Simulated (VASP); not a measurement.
# Hg₈C: nudged elastic band

Hg₈C, defect, 9 atoms in the cell. PBE, nudged elastic band; PAW potentials Hg, C (PBE set).

Path: an interstitial C atom hops to the next site of its kind; Moving images: 3; Length of the hop (Å): 1.917.

## Input

INCAR.step1:
```
PREC = Normal
ENCUT = 400
EDIFF = 1E-6
ISMEAR = 1
SIGMA = 0.1
LREAL = False
LASPH = True
NELM = 100
ALGO = Normal
LWAVE = False
LCHARG = False
IBRION = 2
NSW = 100
ISIF = 2
EDIFFG = -0.02
POTIM = 0.5
KPAR = 6
```

INCAR.step3:
```
PREC = Normal
ENCUT = 400
EDIFF = 1E-6
ISMEAR = 1
SIGMA = 0.1
LREAL = False
LASPH = True
NELM = 100
ALGO = Normal
LWAVE = False
LCHARG = False
IBRION = 1
POTIM = 0.3
NSW = 100
EDIFFG = -0.05
SPRING = -5
IMAGES = 3
KPAR = 2
```

KPOINTS:
```
k-points
0
Gamma
  4 4 4
```

00/POSCAR:
```
Hg8C
1.0
   -3.7534728708      3.7534728708      3.8336897100
    3.7534728708     -3.7534728708      3.8336897100
    3.7534728708      3.7534728708     -3.8336897100
Hg C
8 1
Direct
    0.2959119406      0.3055601967      0.0096482561
    0.1944398033      0.2040880594      0.4903517439
    0.2461778435      0.7753492109      0.9708286326
    0.2959119406      0.7862636845      0.4903517439
    0.7137363155      0.2040880594      0.0096482561
    0.7246507891      0.2538221565      0.5291713674
    0.7246507891      0.6954794217      0.9708286326
    0.8045205783      0.7753492109      0.5291713674
    0.1250000000      0.3750000000      0.2500000000
```

01/POSCAR:
```
Hg8C
1.0
   -3.7534728708      3.7534728708      3.8336897100
    3.7534728708     -3.7534728708      3.8336897100
    3.7534728708      3.7534728708     -3.8336897100
Hg C
8 1
Direct
    0.2972972266      0.2950393988     -0.0022596389
    0.2432848430      0.2322845326      0.5109885384
    0.2403806132      0.7688819138      0.9713086367
    0.2973171885      0.7995891933      0.5022702047
    0.7212960287      0.2322845581     -0.0110003020
    0.7275332609      0.2451390065      0.5176075507
    0.7275445539      0.7099396256      0.9823968661
    0.7975732917      0.7688819284      0.5285013008
    0.0727729936      0.3229598428      0.2501868435
```

02/POSCAR:
```
Hg8C
1.0
   -3.7534728708      3.7534728708      3.8336897100
    3.7534728708     -3.7534728708      3.8336897100
    3.7534728708      3.7534728708     -3.8336897100
Hg C
8 1
Direct
    0.2980607166      0.2889578590     -0.0090984038
    0.2866939135      0.2647400145      0.5213228899
    0.2322976624      0.7609009481      0.9693266191
    0.2982349006      0.8074008509      0.5091703955
    0.7434170428      0.2647399314     -0.0219538975
    0.7295456468      0.2388695833      0.5093194798
    0.7297139540      0.7204529126      0.9907345120
    0.7915742877      0.7609009058      0.5286032866
    0.0154618761      0.2680369943      0.2525751187
```

03/POSCAR:
```
Hg8C
1.0
   -3.7534728708      3.7534728708      3.8336897100
    3.7534728708     -3.7534728708      3.8336897100
    3.7534728708      3.7534728708     -3.8336897100
Hg C
8 1
Direct
    0.3002306937      0.2826419389     -0.0175905562
    0.3066525346      0.2956451403      0.5109950942
    0.2299265373      0.7584275298      0.9713089897
    0.3002421788      0.8178356026      0.5175916190
    0.7846500639      0.2956451674     -0.0110074023
    0.7304631217      0.2327390340      0.5022777197
    0.7304829466      0.7282173440      0.9977362145
    0.7871185551      0.7584275445      0.5285009922
   -0.0447666283      0.2054206985      0.2501873325
```

04/POSCAR:
```
Hg8C
1.0
   -3.7534728708      3.7534728708      3.8336897100
    3.7534728708     -3.7534728708      3.8336897100
    3.7534728708      3.7534728708     -3.8336897100
Hg C
8 1
Direct
    0.3031270604      0.2739553807     -0.0291716796
    0.3140415402      0.3236899266      0.4903516135
    0.2232568156      0.7524284952      0.9708283204
    0.3031270604      0.8322987400      0.5291716796
    0.8333383131      0.3236899266      0.0096483865
    0.7318656289      0.2222172424      0.4903516135
    0.7318656289      0.7415140154      1.0096483865
    0.7816001748      0.7524284952      0.5291716796
   -0.0972222222      0.1527777778      0.2500000000
```

POSCAR.step1:
```
Hg8C
1.0
   -3.7534728708      3.7534728708      3.8336897100
    3.7534728708     -3.7534728708      3.8336897100
    3.7534728708      3.7534728708     -3.8336897100
Hg C
8 1
Direct
    0.2500000000      0.2500000000      0.0000000000
    0.2500000000      0.2500000000      0.5000000000
    0.2500000000      0.7500000000      0.0000000000
    0.2500000000      0.7500000000      0.5000000000
    0.7500000000      0.2500000000      0.0000000000
    0.7500000000      0.2500000000      0.5000000000
    0.7500000000      0.7500000000      0.0000000000
    0.7500000000      0.7500000000      0.5000000000
    0.1250000000      0.3750000000      0.2500000000
```

POSCAR.step2:
```
Hg8C
1.0
   -3.7534728708      3.7534728708      3.8336897100
    3.7534728708     -3.7534728708      3.8336897100
    3.7534728708      3.7534728708     -3.8336897100
Hg C
8 1
Direct
    0.2500000000      0.2500000000      0.0000000000
    0.2500000000      0.2500000000      0.5000000000
    0.2500000000      0.7500000000      0.0000000000
    0.2500000000      0.7500000000      0.5000000000
    0.7500000000      0.2500000000      0.0000000000
    0.7500000000      0.2500000000      0.5000000000
    0.7500000000      0.7500000000      0.0000000000
    0.7500000000      0.7500000000      0.5000000000
   -0.1250000000      0.1250000000      0.2500000000
```

Commands (each step's output is kept before the next begins):
```
cat potpaw_PBE.64/Hg/POTCAR potpaw_PBE.64/C/POTCAR > POTCAR
cp INCAR.step1 INCAR
cp POSCAR.step1 POSCAR
mpirun -np 6 vasp_std > vasp.out
cp POSCAR.step2 POSCAR
mpirun -np 6 vasp_std > vasp.out
# 00 and 04 hold the relaxed ends, the second shifted as a whole so that the mean position stays; the images between are interpolated (pair-distance (IDPP))
cp INCAR.step3 INCAR
mpirun -np 6 vasp_std > vasp.out
```

## Result

- Barrier (eV): 0.498
- Barrier of the reverse step (eV): 0.498
- Energy of the second end over the first (eV): 0.000
- Top of the path (share of its length): 0.50
- Length of the path (Å): 3.42
- Steps of the band: 14
- Ionic steps, all stages: 48
- Electronic steps, all stages: 511

Energy along the relaxed band:

| Image | Distance along the path (Å) | Energy above the first end (eV) | Slope along the path (eV/Å) | Largest force across the path (eV/Å) |
|---|---|---|---|---|
| 0 | 0.000 | 0.000 | relaxed end |  |
| 1 | 0.858 | 0.252 | 0.525 | 0.021 |
| 2 | 1.711 | 0.498 | -0.004 | 0.044 |
| 3 | 2.564 | 0.255 | -0.529 | 0.021 |
| 4 | 3.422 | 0.000 | relaxed end |  |

The two ends have the same energy within 0.01 eV.

Limits: the cell holds 9 atoms, so the vacancy or interstitial meets its own images and the barrier isn't that of a lone defect.

VASP 6.6.1 took 880 s on 6 cores (Intel Xeon Platinum 8488C (Sapphire Rapids)), a shared host.
